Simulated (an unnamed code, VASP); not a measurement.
# Cross-check of ZrTeSe between VASP and the unnamed code, part 2 of 2

Aim: how closely do two programs agree when they are given the same cell, functional and k mesh? The cell is taken from a series of runs on this material, whose earlier steps may have relaxed, scaled, displaced or heated it; both programs get it as it stands.

VASP 6.6.1 and the unnamed code.

So far: Set-up; the unnamed code: zone-centre phonons, PBE.

## 3. VASP: zone-centre phonons, PBE

Level of this step: PBE; plane waves and PAW (Zr_sv, Se, Te) (VASP).

The same cell, functional, mesh and smearing now go to VASP, with its own data sets.

Lines of VASP's logs that name or quote its potential files are left out.

Input file INCAR:

```
SYSTEM = ZrTeSe
PREC = Accurate
ENCUT = 500
EDIFF = 1E-08
NELM = 120
ISMEAR = 1
SIGMA = 0.2
LREAL = .FALSE.
ALGO = Normal
GGA = PE
NBANDS = 18
LASPH = .TRUE.
LORBIT = 11
LWAVE = .FALSE.
LCHARG = .FALSE.
ISIF = 2
IBRION = 8
GGA_COMPAT = .FALSE.
NELMDL = -8
KPAR = 2
```

Input file POSCAR:

```
ZrTeSe
1.0
    3.9667623092      0.0000000000      0.0000000000
   -1.9833811546      3.4353169306      0.0000000000
    0.0000000000      0.0000000000     30.0000000000
Zr Se Te
1 1 1
Direct
    0.0000000000      0.0000000000      0.3368261221
    0.3333333333      0.6666666667      0.3847678992
    0.6666666667      0.3333333333      0.2750726454
```

Input file KPOINTS:

```
Automatic mesh
0
Gamma
12 12 1
0 0 0
```

PAW data sets: Zr_sv, Se and Te (PBE family, release 64).

Command:

```
> mpirun -np 2 vasp_std
```

Numbers of over 12 decimals in the logs are rounded to 6 here.

Output:

```text
[banner, memory and clock lines left out]
running    2 mpi-ranks, on    1 nodes
 distrk:  each k-point on    1 cores,    2 groups
 distr:  one band on    1 cores,    1 groups

 POSCAR found type information on POSCAR ZrSeTe
 POSCAR found :  3 types and       3 ions
 LDA part: xc-table for (Slater+PW92), standard interpolation
 POSCAR, INCAR and KPOINTS ok, starting setup
 FFT: planning ... GRIDC
 FFT: planning ... GRID_SOFT
 FFT: planning ... GRID
 WAVECAR not read
 entering main loop
       N       E                     dE             d eps       ncg     rms          rms(c)
DAV:   1     0.155167158299E+03    0.15517E+03   -0.93568E+03   884   0.909E+02
DAV:   2    -0.735992343213E+00   -0.15590E+03   -0.15230E+03   964   0.198E+02
DAV:   3    -0.191588133528E+02   -0.18423E+02   -0.18357E+02  1208   0.627E+01
DAV:   4    -0.200140125573E+02   -0.85520E+00   -0.85381E+00  1056   0.112E+01
DAV:   5    -0.200348319275E+02   -0.20819E-01   -0.20810E-01  1062   0.198E+00
DAV:   6    -0.200352108705E+02   -0.37894E-03   -0.37890E-03  1022   0.269E-01
DAV:   7    -0.200352206234E+02   -0.97529E-05   -0.97524E-05  1062   0.388E-02
DAV:   8    -0.200352209402E+02   -0.31689E-06   -0.31644E-06  1016   0.654E-03    0.117E+01
DAV:   9    -0.185763088218E+02    0.14589E+01   -0.61301E+00   770   0.123E+01    0.549E+00
DAV:  10    -0.185207247219E+02    0.55584E-01   -0.75202E-01   904   0.409E+00    0.223E+00
DAV:  11    -0.185101049979E+02    0.10620E-01   -0.11165E-01   920   0.177E+00    0.768E-01
DAV:  12    -0.185096270299E+02    0.47797E-03   -0.10500E-02   988   0.682E-01    0.261E-01
DAV:  13    -0.185089155476E+02    0.71148E-03   -0.14276E-03  1056   0.280E-01    0.975E-02
DAV:  14    -0.185085780126E+02    0.33754E-03   -0.39613E-04   966   0.105E-01    0.467E-02
[...]
DAV:  23    -0.185089041870E+02   -0.61561E-05   -0.11541E-07   814   0.905E-04    0.332E-04
DAV:  24    -0.185089094613E+02   -0.52743E-05   -0.20647E-07   774   0.116E-03    0.324E-04
DAV:  25    -0.185089107143E+02   -0.12530E-05   -0.12889E-08   786   0.413E-04    0.152E-04
DAV:  26    -0.185089115900E+02   -0.87568E-06   -0.12007E-08   720   0.283E-04    0.937E-05
DAV:  27    -0.185089118640E+02   -0.27399E-06   -0.89677E-10   698   0.151E-04    0.468E-05
DAV:  28    -0.185089119680E+02   -0.10398E-06    0.35373E-10   658   0.741E-05    0.125E-05
DAV:  29    -0.185089119959E+02   -0.27934E-07    0.10196E-09   616   0.350E-05    0.971E-06
DAV:  30    -0.185089120046E+02   -0.86457E-08    0.11099E-09   530   0.169E-05
   1 F= -.18508912E+02 E0= -.18509541E+02  d E =0.188782E-02
 Linear response reoptimize wavefunctions to high precision
DAV:   1    -0.185089120093E+02   -0.46962E-08    0.11218E-09   606   0.140E-05
DAV:   2    -0.185089120093E+02   -0.59117E-10    0.11301E-09   484   0.397E-06
DAV:   3    -0.185089120093E+02    0.24556E-10    0.11407E-09   456   0.198E-06
 Linear response DOF=           6
 Linear response progress:
  Degree of freedom:   1/  6
       N       E                     dE             d eps       ncg     rms          rms(c)
RMM:   1    -0.719771230166E+00   -0.71977E+00    0.33005E+00  2778   0.154E+01
RMM:   2    -0.669682669213E+00    0.50089E-01   -0.26439E-01  4355   0.311E+00    0.207E-01
RMM:   3    -0.671828002936E+00   -0.21453E-02   -0.39433E-02  4976   0.963E-01    0.861E-02
RMM:   4    -0.674245452235E+00   -0.24174E-02   -0.67606E-03  6512   0.324E-01    0.533E-02
RMM:   5    -0.674775491792E+00   -0.53004E-03   -0.10009E-03  6585   0.118E-01    0.217E-02
RMM:   6    -0.674739205254E+00    0.36287E-04   -0.14051E-04  6905   0.536E-02    0.252E-03
RMM:   7    -0.674709376492E+00    0.29829E-04   -0.36029E-05  7099   0.271E-02    0.187E-03
RMM:   8    -0.674701185372E+00    0.81911E-05   -0.16885E-05  7263   0.167E-02    0.655E-04
RMM:   9    -0.674711774248E+00   -0.10589E-04   -0.12251E-05  7325   0.109E-02    0.325E-04
RMM:  10    -0.674714224753E+00   -0.24505E-05   -0.68266E-06  7327   0.742E-03    0.221E-04
RMM:  11    -0.674715265588E+00   -0.10408E-05   -0.56881E-06  7379   0.557E-03    0.208E-04
RMM:  12    -0.674715517039E+00   -0.25145E-06   -0.41895E-06  7398   0.431E-03    0.237E-04
RMM:  13    -0.674714349648E+00    0.11674E-05   -0.32753E-06  7163   0.349E-03    0.230E-04
[...]
RMM:   5    -0.795800138361E+00   -0.36190E-03   -0.39336E-04  1667   0.817E-02    0.456E-02
RMM:   6    -0.795910392146E+00   -0.11025E-03   -0.93693E-05  1480   0.549E-02    0.112E-02
RMM:   7    -0.795901026036E+00    0.93661E-05   -0.29934E-05  1731   0.243E-02    0.697E-03
RMM:   8    -0.795892791038E+00    0.82350E-05   -0.47624E-06  1785   0.150E-02    0.273E-03
RMM:   9    -0.795893052917E+00   -0.26188E-06   -0.81235E-06  1800   0.103E-02    0.152E-03
RMM:  10    -0.795898860588E+00   -0.58077E-05   -0.19878E-07  1760   0.632E-03    0.653E-04
RMM:  11    -0.795899819567E+00   -0.95898E-06   -0.57939E-07  1767   0.443E-03    0.192E-04
RMM:  12    -0.795898015660E+00    0.18039E-05   -0.18468E-06  1813   0.325E-03    0.300E-04
RMM:  13    -0.795898208268E+00   -0.19261E-06   -0.19615E-06  1784   0.248E-03    0.798E-05
RMM:  14    -0.795898119393E+00    0.88874E-07   -0.23334E-06  1781   0.195E-03    0.414E-05
RMM:  15    -0.795897741284E+00    0.37811E-06   -0.22727E-06  1804   0.155E-03    0.409E-05
[...]
RMM:  11    -0.824001811114E-01    0.72877E-07    0.13570E-06  7059   0.496E-04    0.345E-05
RMM:  12    -0.824002428950E-01   -0.61784E-07   -0.68414E-07  7060   0.278E-04    0.262E-05
RMM:  13    -0.824002479550E-01   -0.50599E-08    0.47252E-07  7089   0.157E-04    0.118E-05
RMM:  14    -0.824002791718E-01   -0.31217E-07   -0.26405E-07  7028   0.939E-05    0.888E-06
RMM:  15    -0.824002948237E-01   -0.15652E-07    0.15495E-07  7165   0.576E-05    0.469E-06
RMM:  16    -0.824002781805E-01    0.16643E-07   -0.84966E-08  6748   0.376E-05    0.457E-06
RMM:  17    -0.824002838758E-01   -0.56954E-08    0.33869E-08  7046   0.249E-05    0.304E-06
 first order change of Fermi-energy   0.17596E-03
 force on displaced ion       2 direction 1 :  -3.857   0.001   0.001
 Linear response progress:
  Degree of freedom:   4/  6
       N       E                     dE             d eps       ncg     rms          rms(c)
RMM:   1    -0.119049701391E+00   -0.11905E+00    0.78087E-03  1680   0.122E+00
RMM:   2    -0.112397522522E+00    0.66522E-02   -0.65876E-03  1330   0.365E-01    0.143E-01
RMM:   3    -0.112404840188E+00   -0.73177E-05   -0.73671E-04  1246   0.133E-01    0.102E-01
RMM:   4    -0.112507463226E+00   -0.10262E-03   -0.21789E-04  1436   0.629E-02    0.373E-02
RMM:   5    -0.112557127450E+00   -0.49664E-04   -0.76311E-05  1480   0.356E-02    0.103E-02
RMM:   6    -0.112540511369E+00    0.16616E-04   -0.21907E-05  1579   0.169E-02    0.482E-03
RMM:   7    -0.112523355372E+00    0.17156E-04   -0.95436E-06  1599   0.897E-03    0.137E-03
RMM:   8    -0.112521871289E+00    0.14841E-05    0.60116E-06  1674   0.439E-03    0.584E-04
RMM:   9    -0.112521252678E+00    0.61861E-06    0.70354E-06  1666   0.239E-03    0.265E-04
RMM:  10    -0.112521056254E+00    0.19642E-06    0.66638E-06  1671   0.126E-03    0.142E-04
RMM:  11    -0.112519774326E+00    0.12819E-05    0.97127E-07  1611   0.823E-04    0.124E-04
RMM:  12    -0.112519488703E+00    0.28562E-06    0.17154E-06  1652   0.476E-04    0.526E-05
RMM:  13    -0.112519153055E+00    0.33565E-06    0.47760E-07  1563   0.332E-04    0.242E-05
RMM:  14    -0.112519142443E+00    0.10612E-07    0.97792E-07  1657   0.184E-04    0.137E-05
RMM:  15    -0.112519157060E+00   -0.14617E-07    0.43685E-07  1689   0.105E-04    0.175E-05
RMM:  16    -0.112519149310E+00    0.77499E-08    0.32679E-07  1661   0.606E-05    0.746E-06
RMM:  17    -0.112519160288E+00   -0.10978E-07    0.12656E-07  1572   0.409E-05    0.301E-06
RMM:  18    -0.112519168859E+00   -0.85716E-08    0.12568E-07  1524   0.311E-05    0.152E-06
RMM:  19    -0.112519170403E+00   -0.15436E-08    0.54886E-08  1575   0.216E-05    0.157E-06
 first order change of Fermi-energy  -0.12754E+01
 force on displaced ion       2 direction 3 :   0.000  -0.000  -6.703
 Linear response progress:
  Degree of freedom:   5/  6
       N       E                     dE             d eps       ncg     rms          rms(c)
RMM:   1    -0.470117902528E-01   -0.47012E-01   -0.83316E-03  6619   0.815E-01
RMM:   2    -0.437702489416E-01    0.32415E-02   -0.60525E-03  5452   0.290E-01    0.683E-02
RMM:   3    -0.439116738954E-01   -0.14142E-03   -0.58689E-04  5596   0.974E-02    0.456E-02
RMM:   4    -0.440115173202E-01   -0.99843E-04   -0.15297E-04  6025   0.410E-02    0.314E-02
RMM:   5    -0.441854873251E-01   -0.17397E-03   -0.46108E-05  5466   0.319E-02    0.444E-03
RMM:   6    -0.441826132242E-01    0.28741E-05   -0.13326E-05  6237   0.113E-02    0.307E-03
RMM:   7    -0.441840354089E-01   -0.14222E-05   -0.43766E-06  6528   0.557E-03    0.812E-04
RMM:   8    -0.441818850551E-01    0.21504E-05   -0.12433E-06  6741   0.251E-03    0.403E-04
RMM:   9    -0.441830176878E-01   -0.11326E-05   -0.17785E-06  6802   0.136E-03    0.213E-04
RMM:  10    -0.441831799933E-01   -0.16231E-06    0.12464E-06  6950   0.713E-04    0.137E-04
RMM:  11    -0.441835115026E-01   -0.33151E-06   -0.52774E-07  6671   0.432E-04    0.248E-05
RMM:  12    -0.441834806950E-01    0.30808E-07    0.47176E-07  6917   0.242E-04    0.324E-05
RMM:  13    -0.441835158023E-01   -0.35107E-07   -0.16487E-07  7065   0.140E-04    0.233E-05
RMM:  14    -0.441835304701E-01   -0.14668E-07    0.10552E-07  7172   0.824E-05    0.196E-05
RMM:  15    -0.441835958693E-01   -0.65399E-07   -0.60670E-08  6250   0.599E-05    0.495E-06
RMM:  16    -0.441835806902E-01    0.15179E-07    0.53495E-08  6769   0.351E-05    0.345E-06
RMM:  17    -0.441835874946E-01   -0.68044E-08   -0.31789E-08  6918   0.228E-05    0.189E-06
 first order change of Fermi-energy   0.22650E-03
 force on displaced ion       3 direction 1 :  -2.365   0.000  -0.001
 Linear response progress:
  Degree of freedom:   6/  6
       N       E                     dE             d eps       ncg     rms          rms(c)
RMM:   1    -0.804857358351E-01   -0.80486E-01    0.23198E-03  1722   0.836E-01
RMM:   2    -0.763745770699E-01    0.41112E-02   -0.62338E-03  1401   0.300E-01    0.123E-01
RMM:   3    -0.763376770537E-01    0.36900E-04   -0.48829E-04  1380   0.102E-01    0.845E-02
RMM:   4    -0.763820746249E-01   -0.44398E-04   -0.16020E-04  1485   0.476E-02    0.544E-02
RMM:   5    -0.764158853211E-01   -0.33811E-04   -0.51722E-05  1484   0.301E-02    0.242E-02
RMM:   6    -0.764384384474E-01   -0.22553E-04   -0.23989E-05  1452   0.207E-02    0.645E-03
RMM:   7    -0.764359145338E-01    0.25239E-05   -0.71718E-06  1614   0.102E-02    0.234E-03
RMM:   8    -0.764345440770E-01    0.13705E-05   -0.42170E-06  1668   0.471E-03    0.158E-03
RMM:   9    -0.764347487308E-01   -0.20465E-06   -0.57244E-06  1658   0.240E-03    0.108E-03
RMM:  10    -0.764355339780E-01   -0.78525E-06   -0.56997E-07  1571   0.187E-03    0.344E-04
RMM:  11    -0.764357188259E-01   -0.18485E-06   -0.21082E-06  1661   0.752E-04    0.145E-04
RMM:  12    -0.764359865029E-01   -0.26768E-06    0.33224E-07  1692   0.406E-04    0.637E-05
RMM:  13    -0.764365514317E-01   -0.56493E-06   -0.64003E-07  1598   0.276E-04    0.410E-05
RMM:  14    -0.764368125786E-01   -0.26115E-06   -0.31233E-07  1602   0.198E-04    0.713E-05
RMM:  15    -0.764371489753E-01   -0.33640E-06   -0.44926E-07  1514   0.181E-04    0.194E-05
RMM:  16    -0.764371778066E-01   -0.28831E-07   -0.33187E-07  1618   0.799E-05    0.999E-06
RMM:  17    -0.764372020306E-01   -0.24224E-07   -0.14113E-07  1686   0.424E-05    0.647E-06
RMM:  18    -0.764371996867E-01    0.23439E-08    0.50210E-09  1567   0.278E-05    0.400E-06
 first order change of Fermi-energy  -0.44489E+00
 force on displaced ion       3 direction 3 :   0.000   0.000  -7.408
 Linear response finished
```

From OUTCAR (step 3):

```text
ion  position               nearest neighbor table
   1  0.000  0.000  0.337-   2 2.70   2 2.70   2 2.70   3 2.95   3 2.95   3 2.95
   2  0.333  0.667  0.385-   1 2.70   1 2.70   1 2.70
   3  0.667  0.333  0.275-   1 2.95   1 2.95   1 2.95

  LATTYP: Found a hexagonal cell.
 ALAT       =     3.9667623092
 C/A-ratio  =     7.5628428581

 Subroutine GETGRP returns: Found  6 space group operations
 (whereof  6 operations were pure point group operations)

The static configuration has the point symmetry C_3v.

 Found     19 irreducible k-points:

   k-points           NKPTS =     19   k-points in BZ     NKDIM =     19   number of bands    NBANDS=     18

   dimension x,y,z NGX =    30 NGY =   30 NGZ =  224
   dimension x,y,z NGXF=    60 NGYF=   60 NGZF=  448

   ENCUT  =  500.0 eV  36.75 Ry    6.06 a.u.   7.23  7.23 54.70*2*pi/ulx,y,z

   NELECT =      24.0000    total number of electrons

 k-points in reciprocal lattice and weights: Automatic mesh
   0.00000000  0.00000000  0.00000000       0.007
   0.08333333 -0.00000000  0.00000000       0.042
   0.16666667 -0.00000000  0.00000000       0.042
   0.25000000  0.00000000  0.00000000       0.042
   0.33333333 -0.00000000  0.00000000       0.042
   0.41666667  0.00000000  0.00000000       0.042
   0.50000000  0.00000000  0.00000000       0.021
   0.08333333  0.08333333  0.00000000       0.042
   0.16666667  0.08333333  0.00000000       0.083
[...]
0.33333333  0.25000000  0.00000000       0.083
   0.33333333  0.33333333  0.00000000       0.014

 average (electrostatic) potential at core
       1 -87.7061       2 -60.9479       3 -96.6151

  Total       -0.9341387     -0.9341387      0.0333012     -0.0000000     -0.0000000      0.0000000
  in kB       -3.6609828     -3.6609828      0.1305106     -0.0000000     -0.0000000      0.0000000
  external PRESSURE =      -2.3971517 kB  Pullay stress =       0.0000000 kB

  energy-cutoff  :      500.00
  volume of cell :      408.81
      direct lattice vectors                 reciprocal lattice vectors
     3.966762309  0.000000000  0.000000000     0.252094762  0.145546979  0.000000000
    -1.983381155  3.435316931  0.000000000     0.000000000  0.291093957  0.000000000
     0.000000000  0.000000000 30.000000000     0.000000000  0.000000000  0.033333333

 POSITION                                       TOTAL-FORCE (eV/Angst)
 -----------------------------------------------------------------------------------
      0.00000      0.00000     10.10478        -0.000000     -0.000000     -0.001718
     -0.00000      2.29021     11.54304         0.000000      0.000000      0.014266
      1.98338      1.14511      8.25218         0.000000     -0.000000     -0.012548
 -----------------------------------------------------------------------------------
    total drift:                               -0.000000     -0.000000     -0.000209

 Eigenvectors and eigenvalues of the dynamical matrix
 ----------------------------------------------------

   1 f  =    6.766621 THz    42.515933 2PiTHz  225.710179 cm-1    27.984483 meV
             X         Y         Z           dx          dy          dz
      0.000000  0.000000 10.104784     0.000000   -0.000000    0.819372
     -0.000000  2.290211 11.543037     0.000000   -0.000000   -0.477448
      1.983381  1.145106  8.252179    -0.000000    0.000000   -0.317289

   2 f  =    4.510337 THz    28.339281 2PiTHz  150.448638 cm-1    18.653245 meV
             X         Y         Z           dx          dy          dz
      0.000000  0.000000 10.104784    -0.000000    0.000000   -0.149126
     -0.000000  2.290211 11.543037     0.000000   -0.000000   -0.711948
      1.983381  1.145106  8.252179    -0.000000    0.000000    0.686216

   3 f  =    4.114612 THz    25.852871 2PiTHz  137.248688 cm-1    17.016661 meV
             X         Y         Z           dx          dy          dz
      0.000000  0.000000 10.104784    -0.000001   -0.516380    0.000000
     -0.000000  2.290211 11.543037     0.000001    0.827447   -0.000000
      1.983381  1.145106  8.252179    -0.000000   -0.220641   -0.000000

   4 f  =    4.114612 THz    25.852871 2PiTHz  137.248688 cm-1    17.016661 meV
             X         Y         Z           dx          dy          dz
      0.000000  0.000000 10.104784     0.516380   -0.000001   -0.000000
     -0.000000  2.290211 11.543037    -0.827447    0.000001   -0.000000
      1.983381  1.145106  8.252179     0.220641   -0.000000    0.000000

   5 f  =    2.678397 THz    16.828866 2PiTHz   89.341717 cm-1    11.076956 meV
             X         Y         Z           dx          dy          dz
      0.000000  0.000000 10.104784    -0.000003   -0.659500    0.000000
     -0.000000  2.290211 11.543037    -0.000001   -0.219895    0.000000
      1.983381  1.145106  8.252179     0.000003    0.718822    0.000000

   6 f  =    2.678397 THz    16.828866 2PiTHz   89.341717 cm-1    11.076956 meV
             X         Y         Z           dx          dy          dz
      0.000000  0.000000 10.104784     0.659500   -0.000003    0.000000
     -0.000000  2.290211 11.543037     0.219895   -0.000001   -0.000000
      1.983381  1.145106  8.252179    -0.718822    0.000003   -0.000000

   7 f/i=    0.000369 THz     0.002316 2PiTHz    0.012295 cm-1     0.001524 meV
             X         Y         Z           dx          dy          dz
      0.000000  0.000000 10.104784    -0.000000   -0.000000   -0.553525
     -0.000000  2.290211 11.543037    -0.000000   -0.000000   -0.514950
      1.983381  1.145106  8.252179    -0.000000   -0.000000   -0.654550

   8 f/i=    0.026822 THz     0.168527 2PiTHz    0.894682 cm-1     0.110926 meV
             X         Y         Z           dx          dy          dz
      0.000000  0.000000 10.104784     0.545779    0.023150   -0.000000
     -0.000000  2.290211 11.543037     0.516234    0.021897   -0.000000
      1.983381  1.145106  8.252179     0.658659    0.027938   -0.000000

   9 f/i=    0.026822 THz     0.168527 2PiTHz    0.894682 cm-1     0.110926 meV
             X         Y         Z           dx          dy          dz
      0.000000  0.000000 10.104784    -0.023150    0.545779   -0.000000
     -0.000000  2.290211 11.543037    -0.021897    0.516234   -0.000000
      1.983381  1.145106  8.252179    -0.027938    0.658659   -0.000000

 ELASTIC MODULI CONTR FROM IONIC RELAXATION (kBar)
 Direction    XX          YY          ZZ          XY          YZ          ZX
 --------------------------------------------------------------------------------
 XX         -77.0717    -48.8203   -104.1591      0.0000     37.1515     -0.0000
 YY         -48.8203    -77.0717   -104.1591     -0.0000    -37.1515      0.0000
 ZZ        -104.1591   -104.1591   -179.2122      0.0000     -0.0000     -0.0000
 XY           0.0000     -0.0000      0.0000    -14.1257     -0.0000     33.0556
 YZ          37.1515    -37.1515     -0.0000     -0.0000   -107.6221      0.0000
 ZX          -0.0000      0.0000     -0.0000     33.0556      0.0000    -81.6409
 --------------------------------------------------------------------------------
```

Methfessel-Paxton smearing is not meant for a cell with a gap.

## 4. Comparison

Known differences besides the potentials themselves: the unnamed code cuts the interaction across the vacuum, VASP repeats the sheet without a dipole correction; the data sets hold 44 valence electrons in the unnamed code (on its PAW soft_1 files) and 24 in VASP; the cutoff is 420 eV in the unnamed code and 500 eV in VASP. Total energies have different zeros and are not compared.

Compared:

```
                  quantity  unnamed  VASP  difference
optical mode 1 to 2 (cm⁻¹)    88.3   89.3     -1.20 %
optical mode 3 to 4 (cm⁻¹)   136.1  137.2     -0.84 %
     optical mode 5 (cm⁻¹)   150.3  150.4     -0.10 %
     optical mode 6 (cm⁻¹)   225.8  225.7     +0.02 %
```

Modes are paired by rising frequency, not by their patterns, so a pair may set unlike modes beside each other; they are those without the splitting of longitudinal modes. Where the cell holds vacuum, a pressure given here is an average over it and none of the material.

## 5. Summary of results

```
r.m.s. difference of the optical zone-centre modes, each program's sorted by frequency (zone-centre phonons, PBE) : 0.91 cm⁻¹
difference in optical mode 1 to 2 (zone-centre phonons, PBE)                                                      : -1.2 %
```

What this shows: The r.m.s. difference of the optical zone-centre modes, each program's sorted by frequency is 0.91 cm⁻¹ (zone-centre phonons, PBE). The data sets hold unlike numbers of valence electrons (44 in the unnamed code and 24 in VASP), so part of the differences may come from the potentials. Among the rows given in per cent, the largest difference of the zone-centre phonons, PBE pair is in optical mode 1 to 2, -1.2 %. VASP runs on this material, other cells and data sets included, that failed, so that no pair exists: zone-centre phonons, PBE (timeout). How closely two codes agree says nothing of how well the functional describes the real material.

[Lines on the potential files, build, host, timing and source positions are cut from VASP's logs without a mark.]

[Logs are printed without paths, hosts, clocks, repeated set-up lines and the standing remarks that a program may print on its own settings, such as how far it seeks lower states.]

[Hosts, paths, dates, database ids (printed as entryN), source tags and the programs' standing remarks are cut or masked in the printed files.]

[VASP runs that did not converge can be left out without a line of their own.]
